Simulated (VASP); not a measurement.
# From one sheet to two: 1T-ZrS2 monolayer, part 7 of 9

Aim: relax 1T-ZrS2 monolayer, place its levels against the vacuum, then find how two sheets stack and bind.

VASP 6.6.1, plane waves and PAW; the level of theory is named at each step.

So far. Step 10 (A rigid stacking): Energy at zero smearing: -87.04866 eV.

### 11. A rigid stacking

Level of this step: r2SCAN with rVV10; plane waves and PAW (Zr_sv, S) (VASP).

INCAR reads:

```
SYSTEM = ZrS2
PREC = Normal
ENCUT = 350
EDIFF = 1E-05
NELM = 120
ISMEAR = 0
SIGMA = 0.03
LREAL = .FALSE.
ALGO = Normal
METAGGA = R2SCAN
LUSE_VDW = .TRUE.
IVDW_NL = 2
BPARAM = 11.95
CPARAM = 0.0093
LASPH = .TRUE.
NBANDS = 30
LORBIT = 11
LWAVE = .FALSE.
LCHARG = .FALSE.
KPAR = 4
IDIPOL = 3
LDIPOL = .TRUE.
DIPOL = 0.5 0.5 0.5
```

POSCAR reads:

```
ZrS2
1.0
    3.6739216402      0.0000000000      0.0000000000
   -1.8369608201      3.1817094719      0.0000000000
    0.0000000000      0.0000000000     25.8743105024
Zr S
2 4
Direct
    0.0000000000      0.0000000000      0.3843031000
    0.0000000000      0.0000000000      0.6156969000
    0.3333333300      0.6666666700      0.3285111700
    0.6666666700      0.3333333300      0.4400950200
    0.6666666700      0.3333333300      0.5599049800
    0.3333333300      0.6666666700      0.6714888300
```

KPOINTS reads:

```
Automatic mesh
0
Gamma
9 9 1
0 0 0
```

Potentials, in the order of the species: Zr_sv and S (PBE family, release 64).

Launch:

```bash
$ mpirun -np 4 vasp_std
```

Output:

```text
[... set-up lines as in an earlier step ...]
 entering main loop
       N       E                     dE             d eps       ncg     rms          rms(c)
Total rVV10 correction in eV:      1.1482856    49.8872533
Total rVV10 correction in eV:      1.1482856    49.8872533
Total rVV10 correction in eV:      1.1482856    49.8872533
Total rVV10 correction in eV:      1.1482856    49.8872533
DAV:   1     0.283254503593E+03    0.28325E+03   -0.18870E+04   856   0.997E+02
DAV:   2    -0.662823218983E+02   -0.34954E+03   -0.34111E+03   954   0.285E+02
DAV:   3    -0.103563841679E+03   -0.37282E+02   -0.36878E+02  1096   0.807E+01
DAV:   4    -0.107236958445E+03   -0.36731E+01   -0.36569E+01  1208   0.212E+01
DAV:   5    -0.107371875050E+03   -0.13492E+00   -0.13489E+00  1034   0.349E+00    0.250E+01
Total rVV10 correction in eV:      1.1699497    49.8893258
Total rVV10 correction in eV:      1.1699497    49.8893258
Total rVV10 correction in eV:      1.1699497    49.8893258
Total rVV10 correction in eV:      1.1699497    49.8893258
[...]
Total rVV10 correction in eV:      1.2014724    49.8872573
DAV:  17    -0.869402310533E+02   -0.15056E-03   -0.24006E-05   624   0.220E-02    0.380E-03
Total rVV10 correction in eV:      1.2014563    49.8872650
Total rVV10 correction in eV:      1.2014563    49.8872650
Total rVV10 correction in eV:      1.2014563    49.8872650
Total rVV10 correction in eV:      1.2014563    49.8872650
DAV:  18    -0.869402695315E+02   -0.38478E-04   -0.26415E-06   466   0.114E-02    0.114E-03
Total rVV10 correction in eV:      1.2014099    49.8872967
Total rVV10 correction in eV:      1.2014099    49.8872967
Total rVV10 correction in eV:      1.2014099    49.8872967
Total rVV10 correction in eV:      1.2014099    49.8872967
DAV:  19    -0.869402755904E+02   -0.60589E-05   -0.30905E-06   456   0.114E-02
Total rVV10 correction in eV:      1.2013862    49.8873024
Total rVV10 correction in eV:      1.2013862    49.8873024
Total rVV10 correction in eV:      1.2013862    49.8873024
Total rVV10 correction in eV:      1.2013862    49.8873024
Total rVV10 correction in eV:      1.2013905    49.8873140
Total rVV10 correction in eV:      1.2013905    49.8873140
Total rVV10 correction in eV:      1.2013905    49.8873140
Total rVV10 correction in eV:      1.2013905    49.8873140
   1 F= -.86940276E+02 E0= -.86940276E+02  d E =-.580272E-15
```

It took 3.1 min on 4 MPI ranks of Intel Xeon Platinum 8259CL at 2.50GHz (Skylake/Cascade Lake), shared host; peak memory 1.5 GiB; 12 min of CPU time.

From OUTCAR (step 11):

```text
  Total       -0.1207629     -0.1207629      0.8688035      0.0000000      0.0000000      0.0000000
  in kB       -0.6397125     -0.6397125      4.6022789      0.0000000      0.0000000      0.0000000
  external PRESSURE =       1.1076180 kB  Pullay stress =       0.0000000 kB

 POSITION                                       TOTAL-FORCE (eV/Angst)
 -----------------------------------------------------------------------------------
      0.00000      0.00000      9.94358         0.000000     -0.000000     -0.018319
      0.00000      0.00000     15.93073         0.000000     -0.000000      0.018319
     -0.00000      2.12114      8.50000        -0.000000     -0.000000     -0.003878
      1.83696      1.06057     11.38716        -0.000000      0.000000     -0.295674
      1.83696      1.06057     14.48716        -0.000000     -0.000000      0.295674
     -0.00000      2.12114     17.37431        -0.000000     -0.000000      0.003878
 -----------------------------------------------------------------------------------
    total drift:                               -0.000003      0.000002      0.000000

  FREE ENERGIE OF THE ION-ELECTRON SYSTEM (eV)
  ---------------------------------------------------
  free  energy   TOTEN  =       -86.9402755904 eV

  energy  without entropy=      -86.9402755904  energy(sigma->0) =      -86.94027559

[... 2 parts as in an earlier step ...]

[... 1 further part left out ...]
[key lines of the parts left out:]
E-fermi :  -1.5248
```

Energy at zero smearing: -86.94028 eV.

### 12. A rigid stacking

INCAR is that of step 11.

POSCAR reads:

```
ZrS2
1.0
    3.6739216402      0.0000000000      0.0000000000
   -1.8369608201      3.1817094719      0.0000000000
    0.0000000000      0.0000000000     25.8743105024
Zr S
2 4
Direct
    0.0000000000      0.0000000000      0.3843031000
    0.3333333300      0.6666666700      0.6156969000
    0.3333333300      0.6666666700      0.3285111700
    0.6666666700      0.3333333300      0.4400950200
    0.0000000000      1.0000000000      0.5599049800
    0.6666666700      0.3333333300      0.6714888300
```

KPOINTS is that of step 11.

Launch:

```bash
$ mpirun -np 4 vasp_std
```

Output:

```text
[... set-up lines as in an earlier step ...]
 entering main loop
       N       E                     dE             d eps       ncg     rms          rms(c)
Total rVV10 correction in eV:      1.1474604    49.8872414
Total rVV10 correction in eV:      1.1474604    49.8872414
Total rVV10 correction in eV:      1.1474604    49.8872414
Total rVV10 correction in eV:      1.1474604    49.8872414
DAV:   1     0.282771239728E+03    0.28277E+03   -0.18875E+04   864   0.998E+02
DAV:   2    -0.666655716738E+02   -0.34944E+03   -0.34111E+03   966   0.282E+02
DAV:   3    -0.103707429318E+03   -0.37042E+02   -0.36687E+02  1064   0.804E+01
DAV:   4    -0.107345785656E+03   -0.36384E+01   -0.36235E+01  1210   0.210E+01
DAV:   5    -0.107451438147E+03   -0.10565E+00   -0.10564E+00  1006   0.312E+00    0.249E+01
Total rVV10 correction in eV:      1.1686098    49.8889145
Total rVV10 correction in eV:      1.1686098    49.8889145
Total rVV10 correction in eV:      1.1686098    49.8889145
Total rVV10 correction in eV:      1.1686098    49.8889145
[...]
Total rVV10 correction in eV:      1.1980712    49.8872722
DAV:  19    -0.870585869282E+02   -0.34951E-04   -0.48228E-06   482   0.972E-03    0.256E-03
Total rVV10 correction in eV:      1.1980538    49.8872807
Total rVV10 correction in eV:      1.1980538    49.8872807
Total rVV10 correction in eV:      1.1980538    49.8872807
Total rVV10 correction in eV:      1.1980538    49.8872807
DAV:  20    -0.870585971768E+02   -0.10249E-04   -0.92294E-07   384   0.686E-03    0.771E-04
Total rVV10 correction in eV:      1.1980382    49.8873040
Total rVV10 correction in eV:      1.1980382    49.8873040
Total rVV10 correction in eV:      1.1980382    49.8873040
Total rVV10 correction in eV:      1.1980382    49.8873040
DAV:  21    -0.870586057692E+02   -0.85924E-05   -0.12096E-06   390   0.710E-03
Total rVV10 correction in eV:      1.1980291    49.8873014
Total rVV10 correction in eV:      1.1980291    49.8873014
Total rVV10 correction in eV:      1.1980291    49.8873014
Total rVV10 correction in eV:      1.1980291    49.8873014
Total rVV10 correction in eV:      1.1980303    49.8873145
Total rVV10 correction in eV:      1.1980303    49.8873145
Total rVV10 correction in eV:      1.1980303    49.8873145
Total rVV10 correction in eV:      1.1980303    49.8873145
   1 F= -.87058606E+02 E0= -.87058606E+02  d E =-.146929E-31
```

It took 3.5 min on 4 MPI ranks; peak memory 1.5 GiB; 14 min of CPU time.

OUTCAR, selected parts (step 12):

```text
  Total        0.0130783      0.0130783     -0.2256923      0.0000000     -0.0000000      0.0000000
  in kB        0.0692790      0.0692790     -1.1955511      0.0000000     -0.0000000      0.0000000
  external PRESSURE =      -0.3523310 kB  Pullay stress =       0.0000000 kB

 POSITION                                       TOTAL-FORCE (eV/Angst)
 -----------------------------------------------------------------------------------
      0.00000      0.00000      9.94358         0.000000      0.000000     -0.001791
     -0.00000      2.12114     15.93073        -0.000000     -0.000000     -0.000781
     -0.00000      2.12114      8.50000         0.000000      0.000000      0.000663
      1.83696      1.06057     11.38716         0.000000      0.000000      0.012646
      0.00000      0.00000     14.48716         0.000000      0.000000     -0.013934
      1.83696      1.06057     17.37431         0.000000      0.000000      0.003198
 -----------------------------------------------------------------------------------
    total drift:                                0.000015     -0.000014     -0.000703

  FREE ENERGIE OF THE ION-ELECTRON SYSTEM (eV)
  ---------------------------------------------------
  free  energy   TOTEN  =       -87.0586057692 eV

  energy  without entropy=      -87.0586057692  energy(sigma->0) =      -87.05860577

[... 2 parts as in an earlier step ...]

[... 1 further part left out ...]
[key lines of the parts left out:]
E-fermi :  -1.5420
```

Energy at zero smearing: -87.05861 eV.

### 13. Relaxing the bilayer

The lowest stacking relaxes at the monolayer's lattice.

INCAR: that of step 12 with these lines changed.

```diff
@@ -3,3 +3,3 @@
 ENCUT = 350
-EDIFF = 1E-05
+EDIFF = 1E-07
 NELM = 120
@@ -20,2 +20,8 @@
 KPAR = 4
+IBRION = 2
+NSW = 70
+ISIF = 2
+EDIFFG = -0.004
+POTIM = 0.8
+MAXMIX = 40
 IDIPOL = 3
```

POSCAR reads:

```
ZrS2
1.0
    3.6739216402      0.0000000000      0.0000000000
   -1.8369608201      3.1817094719      0.0000000000
    0.0000000000      0.0000000000     25.8743105024
Zr S
2 4
Direct
    0.0000000000      0.0000000000      0.3843031000
    0.0000000000      0.0000000000      0.6156969000
    0.3333333300      0.6666666700      0.3285111700
    0.6666666700      0.3333333300      0.4400950200
    0.3333333300      0.6666666700      0.5599049800
    0.6666666700      0.3333333300      0.6714888300
```

KPOINTS is that of step 12.

Launch:

```bash
$ mpirun -np 4 vasp_std
```

Output:

```text
[... set-up lines as in an earlier step ...]
 entering main loop
       N       E                     dE             d eps       ncg     rms          rms(c)
Total rVV10 correction in eV:      1.1473235    49.8872351
Total rVV10 correction in eV:      1.1473235    49.8872351
Total rVV10 correction in eV:      1.1473235    49.8872351
Total rVV10 correction in eV:      1.1473235    49.8872351
[... 5 cycles as in an earlier step ...]
Total rVV10 correction in eV:      1.1683926    49.8894522
Total rVV10 correction in eV:      1.1683926    49.8894522
Total rVV10 correction in eV:      1.1683926    49.8894522
Total rVV10 correction in eV:      1.1683926    49.8894522
[... 1 cycle as in an earlier step ...]
Total rVV10 correction in eV:      1.1800709    49.8888065
Total rVV10 correction in eV:      1.1800709    49.8888065
Total rVV10 correction in eV:      1.1800709    49.8888065
Total rVV10 correction in eV:      1.1800709    49.8888065
[... 1 cycle as in an earlier step ...]
Total rVV10 correction in eV:      1.1857675    49.8881877
Total rVV10 correction in eV:      1.1857675    49.8881877
Total rVV10 correction in eV:      1.1857675    49.8881877
Total rVV10 correction in eV:      1.1857675    49.8881877
[... 1 cycle as in an earlier step ...]
Total rVV10 correction in eV:      1.1910395    49.8878271
Total rVV10 correction in eV:      1.1910395    49.8878271
Total rVV10 correction in eV:      1.1910395    49.8878271
Total rVV10 correction in eV:      1.1910395    49.8878271
[... 1 cycle as in an earlier step ...]
Total rVV10 correction in eV:      1.1921782    49.8878251
Total rVV10 correction in eV:      1.1921782    49.8878251
Total rVV10 correction in eV:      1.1921782    49.8878251
Total rVV10 correction in eV:      1.1921782    49.8878251
[... 1 cycle as in an earlier step ...]
Total rVV10 correction in eV:      1.1950172    49.8877508
Total rVV10 correction in eV:      1.1950172    49.8877508
Total rVV10 correction in eV:      1.1950172    49.8877508
Total rVV10 correction in eV:      1.1950172    49.8877508
[... 1 cycle as in an earlier step ...]
Total rVV10 correction in eV:      1.1956881    49.8876900
Total rVV10 correction in eV:      1.1956881    49.8876900
Total rVV10 correction in eV:      1.1956881    49.8876900
Total rVV10 correction in eV:      1.1956881    49.8876900
[... 1 cycle as in an earlier step ...]
Total rVV10 correction in eV:      1.1962995    49.8875798
Total rVV10 correction in eV:      1.1962995    49.8875798
Total rVV10 correction in eV:      1.1962995    49.8875798
Total rVV10 correction in eV:      1.1962995    49.8875798
DAV:  13    -0.870674971317E+02   -0.33423E-03   -0.13551E-04   816   0.555E-02    0.157E-02
Total rVV10 correction in eV:      1.1968566    49.8874607
Total rVV10 correction in eV:      1.1968566    49.8874607
Total rVV10 correction in eV:      1.1968566    49.8874607
[...]
DAV:  31    -0.870685742294E+02    0.52999E-06   -0.10232E-07   528   0.340E-03    0.395E-04
Total rVV10 correction in eV:      1.1975298    49.8872996
Total rVV10 correction in eV:      1.1975298    49.8872996
Total rVV10 correction in eV:      1.1975298    49.8872996
Total rVV10 correction in eV:      1.1975298    49.8872996
DAV:  32    -0.870685728047E+02    0.14247E-05   -0.19287E-07   560   0.482E-03    0.237E-04
Total rVV10 correction in eV:      1.1975298    49.8872993
Total rVV10 correction in eV:      1.1975298    49.8872993
Total rVV10 correction in eV:      1.1975298    49.8872993
Total rVV10 correction in eV:      1.1975298    49.8872993
DAV:  33    -0.870685684209E+02    0.43838E-05   -0.14932E-07   568   0.403E-03    0.143E-04
Total rVV10 correction in eV:      1.1975298    49.8872992
Total rVV10 correction in eV:      1.1975298    49.8872992
Total rVV10 correction in eV:      1.1975298    49.8872992
Total rVV10 correction in eV:      1.1975298    49.8872992
DAV:  34    -0.870685663701E+02    0.20508E-05   -0.73696E-08   446   0.265E-03    0.137E-04
Total rVV10 correction in eV:      1.1975298    49.8872991
Total rVV10 correction in eV:      1.1975298    49.8872991
Total rVV10 correction in eV:      1.1975298    49.8872991
Total rVV10 correction in eV:      1.1975298    49.8872991
DAV:  35    -0.870685681445E+02   -0.17744E-05   -0.31079E-08   390   0.178E-03    0.159E-04
Total rVV10 correction in eV:      1.1975298    49.8872991
Total rVV10 correction in eV:      1.1975298    49.8872991
Total rVV10 correction in eV:      1.1975298    49.8872991
Total rVV10 correction in eV:      1.1975298    49.8872991
DAV:  36    -0.870685679684E+02    0.17607E-06   -0.33283E-08   412   0.172E-03    0.178E-04
Total rVV10 correction in eV:      1.1975298    49.8872992
Total rVV10 correction in eV:      1.1975298    49.8872992
Total rVV10 correction in eV:      1.1975298    49.8872992
Total rVV10 correction in eV:      1.1975298    49.8872992
DAV:  37    -0.870685681695E+02   -0.20108E-06   -0.15480E-08   384   0.129E-03    0.169E-04
Total rVV10 correction in eV:      1.1975297    49.8872992
Total rVV10 correction in eV:      1.1975297    49.8872992
Total rVV10 correction in eV:      1.1975297    49.8872992
Total rVV10 correction in eV:      1.1975297    49.8872992
DAV:  38    -0.870685682199E+02   -0.50391E-07   -0.18493E-08   384   0.141E-03
Total rVV10 correction in eV:      1.1975297    49.8872990
Total rVV10 correction in eV:      1.1975297    49.8872990
Total rVV10 correction in eV:      1.1975297    49.8872990
Total rVV10 correction in eV:      1.1975297    49.8872990
Total rVV10 correction in eV:      1.1975298    49.8872991
Total rVV10 correction in eV:      1.1975298    49.8872991
Total rVV10 correction in eV:      1.1975298    49.8872991
Total rVV10 correction in eV:      1.1975298    49.8872991
   1 F= -.87068568E+02 E0= -.87068568E+02  d E =-.870686E+02
[... from here on, the cycles between the ionic steps are left out ...]
   2 F= -.87068708E+02 E0= -.87068708E+02  d E =-.139935E-03
   3 F= -.87068707E+02 E0= -.87068707E+02  d E =-.138626E-03
   4 F= -.87068780E+02 E0= -.87068780E+02  d E =-.729664E-04
   5 F= -.87068808E+02 E0= -.87068808E+02  d E =-.100845E-03
[...]
hard stop encountered!  aborting job ...
[...]
|     The electronic self-consistency was not achieved in the given           |
[...]
soft stop encountered!  aborting job ...
   6 F= -.87068797E+02 E0= -.87068797E+02  d E =-.558196E-31
 deleting file STOPCAR
```

Wall time 41 min (4 MPI ranks); peak memory 1.6 GiB.

Relaxation path:

```
step  energy less that of the first step (eV)  largest force (eV/Å)
   1                                   0.0000                0.0376
   2                                  -0.0001                0.0214
   3                                  -0.0001                0.0265
   4                                  -0.0002                0.0246
   5                                  -0.0002                0.0393
```

Final coordinates:

```xyz
6
Lattice="3.6739 0.0000 0.0000 -1.8370 3.1817 0.0000 0.0000 0.0000 25.8743" Properties=species:S:1:pos:R:3
Zr    0.0000    0.0000    9.9481
Zr    0.0000    0.0000   15.9262
S     0.0000    2.1211    8.5006
S     1.8370    1.0606   11.3938
S     0.0000    2.1211   14.4805
S     1.8370    1.0606   17.3737
```

The stop cut the electronic loop of the last step short, so that step is set aside; the step before it may be unsound too where the loop had begun to diverge.

The run met its time limit with a largest force of 0.04 eV/Å at its last finished step, so it is continued.

(Part 7 of 9 ends here.)

[Lines on the potential files, build, host, timing and source positions are cut from VASP's logs without a mark.]

[Logs are printed without paths, hosts, clocks, repeated set-up lines and the standing remarks that a program may print on its own settings, such as how far it seeks lower states.]

[Hosts, paths, dates, database ids (printed as entryN), source tags and the programs' standing remarks are cut or masked in the printed files.]

[Runs that stopped without an error message from VASP are left out.]

[In band tables of VASP the shares of atoms and orbitals are scaled to a sum of 1 inside the atoms' spheres.]
